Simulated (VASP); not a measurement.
These are PBE GGA + U (Dudarev), VASP's PBE PAW potentials (set 64) (plane waves; VASP 6.6.1) values and carry that method's errors.

VASP input:

KPOINTS:
```
Automatic mesh
0
Gamma
8 8 8
0 0 0
```

POSCAR:
```
PbTiO3
4.0331230
  1.0000000000   0.0000000000   0.0000000000
  0.0000000000   1.0000000000   0.0000000000
  0.0000000000   0.0000000000   1.0000000000
Ti Pb O
1 1 3
Cartesian
  0.5000000000   0.5000000000   0.5000000000
  0.0000000000   0.0000000000   0.0000000000
  0.5000000000   0.0000000000   0.5000000000
  0.0000000000   0.5000000000   0.5000000000
  0.5000000000   0.5000000000   0.0000000000
```

### INCAR
```
! general
SYSTEM   = PbTiO3
PREC     = Accurate
ENCUT    = 400   ! plane-wave cut-off (eV)
LREAL    = .False.   ! projection in real space or not
LASPH    = .True.   ! aspherical one-centre terms

! electronic loop
EDIFF    = 1E-6   ! SCF stop (eV)
NELM     = 100   ! most electronic steps
ALGO     = Normal   ! blocked Davidson
LMAXMIX  = 4

! smearing
ISMEAR   = -1   ! Fermi-Dirac
SIGMA    = 0.01

! functional
GGA      = PE

! DFT+U
LDAU     = .True.
LDAUTYPE = 2
LDAUL    = 2 -1 -1
LDAUU    = 1.0 0 0
LDAUJ    = 0 0 0

! ions
ISIF     = 2   ! forces and stress, cell fixed

! output
LWAVE    = .False.
LCHARG   = .False.
```

POTCAR, in this order: Ti_sv Pb_d O (PBE.64 set). Program: vasp_std.

The resulting files:

OSZICAR:
```
       N       E                     dE             d eps       ncg     rms          rms(c)
DAV:   1     0.528839809922E+03    0.52884E+03   -0.19762E+04  1820   0.172E+03
DAV:   2     0.349739031663E+02   -0.49387E+03   -0.48270E+03  1986   0.509E+02
DAV:   3    -0.441941263459E+02   -0.79168E+02   -0.76937E+02  2800   0.198E+02
DAV:   4    -0.480597696166E+02   -0.38656E+01   -0.38598E+01  2622   0.413E+01
DAV:   5    -0.482630160020E+02   -0.20325E+00   -0.20318E+00  2694   0.702E+00    0.225E+01
DAV:   6    -0.372797064106E+02    0.10983E+02   -0.78077E+01  2790   0.709E+01    0.963E+00
DAV:   7    -0.372507030257E+02    0.29003E-01   -0.18043E+01  2514   0.275E+01    0.584E+00
DAV:   8    -0.370449678612E+02    0.20574E+00   -0.93787E-01  2166   0.852E+00    0.299E+00
DAV:   9    -0.370386714210E+02    0.62964E-02   -0.56703E-01  2644   0.596E+00    0.136E+00
DAV:  10    -0.370228372353E+02    0.15834E-01   -0.24140E-01  2296   0.411E+00    0.471E-01
DAV:  11    -0.370200595427E+02    0.27777E-02   -0.39762E-02  2772   0.154E+00    0.189E-01
DAV:  12    -0.370201487056E+02   -0.89163E-04   -0.10039E-02  2702   0.888E-01    0.149E-01
DAV:  13    -0.370197653758E+02    0.38333E-03   -0.22194E-03  2220   0.416E-01    0.144E-02
DAV:  14    -0.370197718860E+02   -0.65102E-05   -0.81824E-05  2742   0.715E-02    0.973E-03
DAV:  15    -0.370197708745E+02    0.10115E-05   -0.94477E-06  2356   0.295E-02    0.331E-03
DAV:  16    -0.370197706222E+02    0.25228E-06   -0.10380E-06  1240   0.955E-03
   1 F= -.37019771E+02 E0= -.37019771E+02  d E =-.389185E-16
```

File OUTCAR:
```
------------------------ aborting loop because EDIFF is reached ----------------------------------------
  FORCE on cell =-STRESS in cart. coord.  units (eV):
  Direction    XX          YY          ZZ          XY          YZ          ZX
  --------------------------------------------------------------------------------------
  Total       -4.7280372     -4.7280372     -4.7280372      0.0000000      0.0000000      0.0000000
  in kB     -115.4694424   -115.4694424   -115.4694424      0.0000000      0.0000000      0.0000000
  external PRESSURE =    -115.4694424 kB  Pullay stress =       0.0000000 kB
  volume of cell :       65.60
      direct lattice vectors                 reciprocal lattice vectors
     4.033123000  0.000000000  0.000000000     0.247946814  0.000000000  0.000000000
     0.000000000  4.033123000  0.000000000     0.000000000  0.247946814  0.000000000
     0.000000000  0.000000000  4.033123000     0.000000000  0.000000000  0.247946814
 POSITION                                       TOTAL-FORCE (eV/Angst)
 -----------------------------------------------------------------------------------
      2.01656      2.01656      2.01656         0.000000      0.000000      0.000000
      0.00000      0.00000      0.00000         0.000000      0.000000      0.000000
      2.01656      0.00000      2.01656         0.000000      0.000000      0.000000
      0.00000      2.01656      2.01656         0.000000      0.000000      0.000000
      2.01656      2.01656      0.00000         0.000000      0.000000      0.000000
 -----------------------------------------------------------------------------------
    total drift:                                0.000000      0.000000      0.000000
  FREE ENERGIE OF THE ION-ELECTRON SYSTEM (eV)
  ---------------------------------------------------
  free  energy   TOTEN  =       -37.0197706222 eV

  energy  without entropy=      -37.0197706222  energy(sigma->0) =      -37.01977062
```
(Selected blocks of OUTCAR.)

At this cut-off the stress carries a Pulay error, which pulls relaxed volumes low.

The structure is a typed PbTiO3 crystal. The cell was not relaxed at this level. The run is one of a series of settings (LDAU = .TRUE., LDAUJ = 0 0 0, LDAUL = 2 -1 -1, LDAUTYPE = 2, LDAUU = 1.0 0 0 against the base run), some of them coarse on purpose.
